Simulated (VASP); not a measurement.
# LuSe (I4/mmm) in VASP: further runs, part 2 of 2

VASP 6.6.1.

## (5) Single point, PBEsol (20.25 Å³/atom)

This run uses another cell than the first one, of 20.25 Å³/atom.

The input, INCAR:

```
ALGO = Normal
EDIFF = 1E-6
ENCUT = 520
GGA = PS
ISIF = 2
ISMEAR = 0
LASPH = True
LCHARG = False
LREAL = False
LWAVE = False
NBANDS = 22
NELM = 100
PREC = Accurate
SIGMA = 0.15
```

The input, KPOINTS:

```
k-points
0
Gamma
  16 16 16
```

The input, POSCAR:

```
LuSe
1.0
    0.0000000000      2.6774197554      2.8244100999
    2.6774197554      0.0000000000      2.8244100999
    2.6774197554      2.6774197554      0.0000000000
Lu Se
1 1
Direct
    0.5000000000      0.5000000000      0.5000000000
    0.0000000000      0.0000000000      0.0000000000
```

Potentials or basis: VASP PAW PBE potentials, release 64 (Lu, Se).

On the command line:

```bash
> cat potpaw_PBE.64/Lu/POTCAR potpaw_PBE.64/Se/POTCAR > POTCAR
> mpirun -np 1 vasp_std > vasp.out
```

OUTCAR:

```text
EDIFF = 1E-6
   ENCUT = 520
   GGA = PS
   ISIF = 2
   ISMEAR = 0
   LASPH = True
   LREAL = False
   NELM = 100
   PREC = Accurate

 ion  position               nearest neighbor table
   1  0.500  0.500  0.500-   2 2.68   2 2.68   2 2.68   2 2.68   2 2.82   2 2.82
   2  0.000  0.000  0.000-   1 2.68   1 2.68   1 2.68   1 2.68   1 2.82   1 2.82

  LATTYP: Found a body centered tetragonal cell.
 ALAT       =     3.7864433303
 C/A-ratio  =     1.4918538869

  Lattice vectors:

 A1 = (  -2.6774197554,   0.0000000000,   2.8244100999)
 A2 = (   2.6774197554,   0.0000000000,   2.8244100999)
 A3 = (   0.0000000000,   2.6774197554,  -2.8244100999)

Analysis of symmetry for initial positions (statically):
=====================================================================
 Subroutine PRICEL returns:
 Original cell was already a primitive cell.

 Routine SETGRP: Setting up the symmetry group for a
 body centered tetragonal supercell.

 Subroutine GETGRP returns: Found 16 space group operations
 (whereof 16 operations were pure point group operations)
 out of a pool of 16 trial point group operations.

[... 159 lines left out ...]
  free energy    TOTEN  =       -11.92493900 eV

  energy without entropy =      -11.91467838  energy(sigma->0) =      -11.91980869

 E-fermi :   6.2080     XC(G=0): -11.5919

 val. band max:        6.2062596970   @ k =   0.1250  -0.0000   0.0625
 cond. band min:       6.2149282014   @ k =  -0.2500   0.1875   0.1250
 fundamental gap:      0.0086685044
 Fermi energy:         6.2080483386

 k-point     1 :       0.0000    0.0000    0.0000
  band No.  band energies     occupation
      1     -50.9329      2.00000
      2     -21.6212      2.00000
      3     -21.6212      2.00000
      4     -21.6181      2.00000
      5      -9.9549      2.00000
      6       0.0904      2.00000
[... 589 lines left out ...]
     21       8.5200      0.00000
     22      13.3836      0.00000

 [... further k-points ...]

------------------------ aborting loop because EDIFF is reached ----------------------------------------

  FORCE on cell =-STRESS in cart. coord.  units (eV):
  Direction    XX          YY          ZZ          XY          YZ          ZX
  --------------------------------------------------------------------------------------
  -------------------------------------------------------------------------------------
  Total        2.9736244      2.9736244     -0.5349366      0.0000000      0.0000000      0.0000000
  in kB      117.6538151    117.6538151    -21.1651928      0.0000000      0.0000000      0.0000000
  external PRESSURE =      71.3808125 kB  Pullay stress =       0.0000000 kB

 VOLUME and BASIS-vectors are now :
 -----------------------------------------------------------------------------
  energy-cutoff  :      520.00
  volume of cell :       40.49
      direct lattice vectors                 reciprocal lattice vectors
     0.000000000  2.677419755  2.824410100    -0.186746960  0.186746960  0.177028116
     2.677419755  0.000000000  2.824410100     0.186746960 -0.186746960  0.177028116
     2.677419755  2.677419755  0.000000000     0.186746960  0.186746960 -0.177028116

 POSITION                                       TOTAL-FORCE (eV/Angst)
 -----------------------------------------------------------------------------------
      2.67742      2.67742      2.82441         0.000000      0.000000      0.000000
      0.00000      0.00000      0.00000         0.000000      0.000000     -0.000000
 -----------------------------------------------------------------------------------
    total drift:                                0.000000     -0.000000      0.000000

  FREE ENERGIE OF THE ION-ELECTRON SYSTEM (eV)
  ---------------------------------------------------
  free  energy   TOTEN  =       -11.9249389997 eV

  energy  without entropy=      -11.9146783841  energy(sigma->0) =      -11.91980869
```

stdout:

```text
POSCAR found type information on POSCAR LuSe
 POSCAR found :  2 types and       2 ions
 scaLAPACK will be used
 -----------------------------------------------------------------------------
|                                                                             |
|                                                                             |
|     You enforced a specific xc type in the INCAR file but a different       |
|     I HOPE YOU KNOW WHAT YOU ARE DOING!                                     |
|                                                                             |
 -----------------------------------------------------------------------------

 LDA part: xc-table for (Slater+PW92), standard interpolation
 POSCAR, INCAR and KPOINTS ok, starting setup
 FFT: planning ... GRIDC
 FFT: planning ... GRID_SOFT
 FFT: planning ... GRID
 WAVECAR not read
 entering main loop
```

Run time: 6 min. Hardware: 1 thread of Intel Xeon Platinum 8488C (Sapphire Rapids), shared host; peak memory 0.44 GiB.

What came out:

* Free energy: -11.9249 eV
* Pressure: 7.1 GPa
* Band gap on the k mesh: zero (an odd number of electrons rules out a gap without spin polarisation)

Levels at points of the mesh, in eV from the Fermi level:
| k point | band 12 | band 13 | band 14 | band 15 | band 16 | band 17 | band 18 | band 19 | band 20 | band 21 |
| --- | --- | --- | --- | --- | --- | --- | --- | --- | --- | --- |
| (0.00, 0.00, 0.00) | -5.89 | -2.92 | -2.74 | -2.74 | -0.68 | -0.14 | -0.14 | 0.06 | 0.84 | 1.30 |
| (0.50, 0.00, 0.00) | -5.88 | -5.88 | -5.38 | -5.36 | 1.72 | 2.80 | 2.83 | 3.04 | 5.55 | 6.20 |
| (0.50, 0.50, 0.00) | -5.92 | -5.89 | -3.78 | -3.78 | -2.65 | 1.62 | 1.96 | 4.07 | 4.07 | 4.58 |
| (0.50, 0.00, 0.50) | -5.91 | -5.89 | -4.07 | -4.06 | -2.65 | 1.34 | 2.24 | 3.75 | 4.27 | 4.83 |

Caveat: the stress differs along the axes, from -2 to 12 GPa; the PAW data sets were made with another functional, which shifts forces and pressure a little; spin-orbit coupling is left out, which moves the levels of the heavy elements; an odd number of electrons without spin polarisation forces a metal; a magnetic or distorted state may lie lower.

## (6) Single point, PBEsol (20.82 Å³/atom)

This run uses another cell than the first one, of 20.82 Å³/atom.

The input, INCAR:

```
SYSTEM = LuSe
ALGO     = Normal         ! electronic algorithm
EDIFF    = 1E-6           ! SCF threshold, eV
ENCUT    = 520            ! plane-wave cutoff, eV
GGA      = PS             ! functional
ISIF     = 2              ! what is computed and relaxed
ISMEAR   = 0              ! smearing method
LASPH    = .True.         ! aspherical terms in the spheres
LCHARG   = .False.        ! write CHGCAR
LREAL    = .False.        ! projectors in reciprocal space
LWAVE    = .False.        ! write WAVECAR
NBANDS   = 22             ! bands
NELM     = 100            ! most SCF steps
PREC     = Accurate       ! precision mode
SIGMA    = 0.15           ! smearing width, eV
```

The input, KPOINTS:

```
k-points
0
Gamma
  16 16 16
  0 0 0
```

The input, POSCAR:

```
LuSe
1.0
    0.0000000000      2.7755295726      2.7022555919
    2.7755295726      0.0000000000      2.7022555919
    2.7755295726      2.7755295726      0.0000000000
Lu Se
1 1
Direct
    0.5000000000      0.5000000000      0.5000000000
    0.0000000000      0.0000000000      0.0000000000
```

Potentials or basis: VASP PAW PBE potentials, release 64 (Lu, Se).

On the command line:

```bash
> cat potpaw_PBE.64/Lu/POTCAR potpaw_PBE.64/Se/POTCAR > POTCAR
> mpirun -np 1 vasp_std > vasp.out
```

Run time: 6.4 min. Hardware: 1 thread of Intel Xeon Platinum 8488C (Sapphire Rapids), shared host; peak memory 0.45 GiB.

The run converged. Its results:

| Item | Value |
| --- | --- |
| Free energy | -12.0074 eV |
| Pressure | 3.3 GPa |
| Band gap on the k mesh | zero (an odd number of electrons rules out a gap without spin polarisation) |

Stress tensor (GPa, compression positive):
```
1.05 0.00 0.00
0.00 1.05 0.00
0.00 0.00 7.93
```

Levels at points of the mesh, in eV from the Fermi level:
```csv
k point,band 14,band 15,band 16,band 17,band 18,band 19
"(0.00, 0.00, 0.00)",-2.88,-2.80,-0.37,-0.37,-0.11,0.36
"(0.50, 0.00, 0.00)",-5.28,-5.28,1.67,2.70,2.79,2.88
"(0.50, 0.50, 0.00)",-4.11,-4.11,-2.56,1.27,2.10,3.91
"(0.50, 0.00, 0.50)",-3.96,-3.96,-2.55,1.32,2.03,3.85
```

Caveat: the stress differs along the axes, from 1 to 8 GPa; the PAW data sets were made with another functional, which shifts forces and pressure a little; spin-orbit coupling is left out, which moves the levels of the heavy elements; an odd number of electrons without spin polarisation forces a metal; a magnetic or distorted state may lie lower.

## (7) Summary

```csv
cell,gap on the mesh (eV),pressure (GPa)
"a = 3.873, b = 3.873, c = 3.794 Å, angles 60.7, 60.7, 58.7°, 2 atoms",none,7.6
"a = 3.888, b = 3.888, c = 3.769 Å, angles 61.0, 61.0, 58.0°, 2 atoms",none,8.3
"a = 3.833, b = 3.833, c = 3.871 Å, angles 59.7, 59.7, 60.7°, 2 atoms",none,7.3
"a = 3.892, b = 3.892, c = 3.786 Å, angles 60.9, 60.9, 58.2°, 2 atoms",none,7.1
"a = 3.874, b = 3.874, c = 3.925 Å, angles 59.6, 59.6, 60.9°, 2 atoms",none,3.3
```

Alike in all rows: task single point; level PBEsol; potentials or basis VASP PAW PBE potentials, release 64 (Lu, Se); no spin polarisation; k mesh 16 × 16 × 16; cutoff (eV) 520; smearing gaussian 0.15 eV.

Caveats: the PAW data sets were made with another functional, which shifts forces and pressure a little; spin-orbit coupling is left out, which moves the levels of the heavy elements; an odd number of electrons without spin polarisation forces a metal; a magnetic or distorted state may lie lower; the stress differs along the axes, from 0 to 11 GPa (at least some runs); the stress differs along the axes, from -2 to 14 GPa (at least some runs); the stress differs along the axes, from 5 to 11 GPa (at least some runs).

Total energies depend on the potentials used, so only differences within one code and one set of settings carry meaning.
